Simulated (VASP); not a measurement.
Level of theory: PBE GGA with spin-orbit coupling, VASP's PBE PAW potentials (set 64) (plane waves; VASP).

The input files of a VASP run:

File POSCAR:
```
MnPd
1
    2.9831697758    -0.0000000000     0.0000000000
    0.0000000000     2.9831697758    -0.0000000000
   -0.0000000000    -0.0000000000     3.3935874135
Mn Pd
1 1
Direct
  0.0000000000   0.0000000000   0.0000000000
  0.5000000000   0.5000000000   0.5000000000
```

### KPOINTS
```
K-points
0
G
  14 14 12
```

INCAR:
```
SYSTEM = MnPd
PREC = Accurate; ENCUT = 400; LREAL = .FALSE.
LASPH = .TRUE.; ISYM = 2; NBANDS = 34
ICHARG = 11
EDIFF = 1E-7; NELM = 100; ALGO = Normal
LMAXMIX = 4
ISMEAR = -5
GGA = PE; GGA_COMPAT = .FALSE.
SAXIS = 0 0 1
LSORBIT = .TRUE.
LWAVE = .FALSE.; LCHARG = .FALSE.; LORBIT = 11
LORBMOM = .TRUE.
```

POTCAR, in this order: Mn_pv Pd (PBE.64 set). Program: vasp_ncl. Read from the step before: CHGCAR. The INCAR's line for the spin-polarised start is left out here.

The resulting files:

OSZICAR:
```
       N       E                     dE             d eps       ncg     rms          rms(c)
DAV:   1     0.199923285522E+03    0.19992E+03   -0.10954E+04 26134   0.133E+03
DAV:   2    -0.527079913792E+01   -0.20519E+03   -0.19257E+03 24738   0.385E+02
DAV:   3    -0.144844288274E+02   -0.92136E+01   -0.89488E+01 26728   0.950E+01
DAV:   4    -0.146162632345E+02   -0.13183E+00   -0.13163E+00 26444   0.110E+01
DAV:   5    -0.146195672474E+02   -0.33040E-02   -0.33043E-02 26528   0.178E+00
DAV:   6    -0.146197033099E+02   -0.13606E-03   -0.13608E-03 27062   0.345E-01
DAV:   7    -0.146197101288E+02   -0.68189E-05   -0.68191E-05 27082   0.749E-02
DAV:   8    -0.146197105200E+02   -0.39124E-06   -0.39294E-06 26300   0.169E-02
DAV:   9    -0.146197105447E+02   -0.24696E-07   -0.23294E-07 19418   0.406E-03
   1 F= -.14619711E+02 E0= -.14619711E+02  d E =0.000000E+00  mag=     0.0000     0.0000     4.4280
```

### OUTCAR
```



 magnetization (x)

# of ion       s       p       d       tot
------------------------------------------
    1        0.000   0.000   0.000   0.000
    2       -0.000   0.000   0.000   0.000
--------------------------------------------------
tot         -0.000   0.000   0.000   0.000

 magnetization (y)

# of ion       s       p       d       tot
------------------------------------------
    1        0.000  -0.000   0.000   0.000
    2       -0.000   0.000   0.000  -0.000
--------------------------------------------------
tot         -0.000  -0.000   0.000  -0.000

 magnetization (z)

# of ion       s       p       d       tot
------------------------------------------
    1        0.027   0.021   3.897   3.945
    2       -0.036  -0.013   0.373   0.323
--------------------------------------------------
tot         -0.009   0.007   4.270   4.268

 orbital moment (x)

 # of ion     p       d       tot
 ----------------------------------------
  1         0.000   0.000   0.000
  2         0.000   0.000   0.000

 orbital moment (y)

 # of ion     p       d       tot
 ----------------------------------------
  1         0.000  -0.000  -0.000
  2         0.000   0.000   0.000

 orbital moment (z)

 # of ion     p       d       tot
 ----------------------------------------
  1        -0.001   0.008   0.008
  2         0.002   0.029   0.030

 Ion:    1  E_soc:     -0.0267770

 Ion:    2  E_soc:     -0.0698958
```
(Selected blocks of OUTCAR.)

The density is held fixed in this step, so its total energy isn't self-consistent and is of use only against runs with other spin axes on the same density (the force theorem for magnetic anisotropy); its stress isn't correct. Moments are given in the frame of SAXIS. The run has a spin-polarised start. With one Mn per cell, only ferromagnetic order is possible here; real MnPd of this structure is an antiferromagnet, which needs a larger cell.

The structure comes from a computed database's MnPd entry (P4/mmm); how it stands against other phases isn't given here. It was relaxed first.
